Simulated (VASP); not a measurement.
Method: AM05 GGA, VASP's PBE PAW potentials (set 64) (plane waves; VASP 6.6.1).

VASP input:

### INCAR
```
SYSTEM = As
PREC = Accurate; ENCUT = 520; LREAL = .FALSE.
LASPH = .TRUE.
EDIFF = 1E-6; NELM = 100; ALGO = Normal
LMAXMIX = 4
ISMEAR = 1; SIGMA = 0.1
GGA = AM
IBRION = 2; NSW = 60; ISIF = 3
EDIFFG = -0.01
LWAVE = .FALSE.; LCHARG = .FALSE.
```

KPOINTS:
```
Automatic
0
Gamma
  11 11 11
```

### POSCAR
```
As
1
    3.5513637765    -1.8907111205    -0.0462878235
    3.5513637765     1.8907111205    -0.0462878235
    2.5855523401     0.0000000000     3.0828612087
As
2
Direct
  0.2300609579   0.2300609579   0.2300609579
  0.7699390421   0.7699390421   0.7699390421
```

POTCAR, in this order: As (PBE.64 set). Program: vasp_std.

The resulting files:

**OSZICAR**
```
       N       E                     dE             d eps       ncg     rms          rms(c)
DAV:   1     0.300837439947E+02    0.30084E+02   -0.43513E+03  2628   0.927E+02
DAV:   2    -0.849168791888E+01   -0.38575E+02   -0.37451E+02  4043   0.123E+02
DAV:   3    -0.969931098251E+01   -0.12076E+01   -0.12047E+01  3069   0.263E+01
DAV:   4    -0.970608933056E+01   -0.67783E-02   -0.67692E-02  3266   0.195E+00
DAV:   5    -0.970610322317E+01   -0.13893E-04   -0.13892E-04  3044   0.833E-02    0.335E+00
DAV:   6    -0.969131821780E+01    0.14785E-01   -0.42687E-03  2900   0.534E-01    0.200E+00
DAV:   7    -0.968339000139E+01    0.79282E-02   -0.10248E-02  2740   0.839E-01    0.721E-02
DAV:   8    -0.968354645941E+01   -0.15646E-03   -0.25920E-04  2800   0.124E-01    0.251E-02
DAV:   9    -0.968359335249E+01   -0.46893E-04   -0.61592E-05  2905   0.641E-02    0.765E-03
DAV:  10    -0.968359364241E+01   -0.28992E-06   -0.42052E-06  3196   0.147E-02
   1 F= -.96835936E+01 E0= -.96836520E+01  d E =-.968359E+01
```

OUTCAR:
```
------------------------ aborting loop because EDIFF is reached ----------------------------------------
  FORCE on cell =-STRESS in cart. coord.  units (eV):
  Direction    XX          YY          ZZ          XY          YZ          ZX
  --------------------------------------------------------------------------------------
  Total       -0.0039170      0.0187091      0.0165536     -0.0000000      0.0000000     -0.0069835
  in kB       -0.1499464      0.7162044      0.6336908     -0.0000000      0.0000000     -0.2673373
  external PRESSURE =       0.3999829 kB  Pullay stress =       0.0000000 kB
  volume of cell :       41.85
      direct lattice vectors                 reciprocal lattice vectors
     3.551363777 -1.890711121 -0.046287823     0.139268600 -0.264450764 -0.116802616
     3.551363777  1.890711121 -0.046287823     0.139268600  0.264450764 -0.116802616
     2.585552340  0.000000000  3.082861209     0.004182115  0.000000000  0.320866512
 POSITION                                       TOTAL-FORCE (eV/Angst)
 -----------------------------------------------------------------------------------
      2.22889      0.00000      0.68795        -0.008608      0.000000     -0.002657
      7.45938      0.00000      2.30234         0.008608      0.000000      0.002657
 -----------------------------------------------------------------------------------
    total drift:                                0.000000     -0.000000     -0.000000
  FREE ENERGIE OF THE ION-ELECTRON SYSTEM (eV)
  ---------------------------------------------------
  free  energy   TOTEN  =        -9.6835936424 eV

  energy  without entropy=       -9.6837685668  energy(sigma->0) =       -9.68365195

 reached required accuracy - stopping structural energy minimisation
```
(Selected blocks of OUTCAR.)

**OUTCAR**
```
 val. band max:        5.5940289363   @ k =   0.4545   0.0000  -0.0000

 cond. band min:       5.8430125703   @ k =   0.3636   0.1818   0.1818


 Fermi energy:         5.6709130165

 k-point     1 :       0.0000    0.0000    0.0000
  band No.  band energies     occupation
      1      -9.4841      2.00000
      2       0.0762      2.00000
      3       3.2431      2.00000
      4       3.5807      2.00000
      5       3.5807      2.00000
      6       7.7002      0.00000
      7       8.7491      0.00000
      8       8.7491      0.00000
      9      12.1242      0.00000

 k-point     2 :       0.0909    0.0000    0.0000
  band No.  band energies     occupation
      1      -9.3721      2.00000
      2      -0.3875      2.00000
      3       3.2699      2.00000
      4       3.5226      2.00000
      5       3.6715      2.00000
      6       7.7951      0.00000
      7       8.4948      0.00000
      8       8.5725      0.00000
      9      11.5496      0.00000

 k-point     3 :       0.1818    0.0000    0.0000
  band No.  band energies     occupation
      1      -9.0381      2.00000
      2      -1.4820      2.00000
      3       3.1832      2.00000
      4       3.3828      2.00000
      5       4.0000      2.00000
      6       7.5435     -0.00000
      7       7.9732      0.00000
      8       8.0569      0.00000
      9      11.2803      0.00000

 k-point     4 :       0.2727    0.0000    0.0000
  band No.  band energies     occupation
      1      -8.4887      2.00000
      2      -2.8161      2.00000
      3       3.1196      2.00000
      4       3.2290      2.00000
      5       4.3593      2.00000
      6       6.8633     -0.00000
      7       7.2046     -0.00000
      8       7.4208     -0.00000
      9      11.9466      0.00000

 k-point     5 :       0.3636    0.0000    0.0000
  band No.  band energies     occupation
      1      -7.7420      2.00000
      2      -4.1656      2.00000
      3       3.1120      2.00000
...
```

The crystal is As in the a7 structure, a semimetal. The band edges printed in OUTCAR are only the highest filled and lowest empty levels on the k-mesh, and don't show a gap: the sixth band is partly filled, though ten electrons would fill just five. It was relaxed first. The start is the result of an earlier pass.
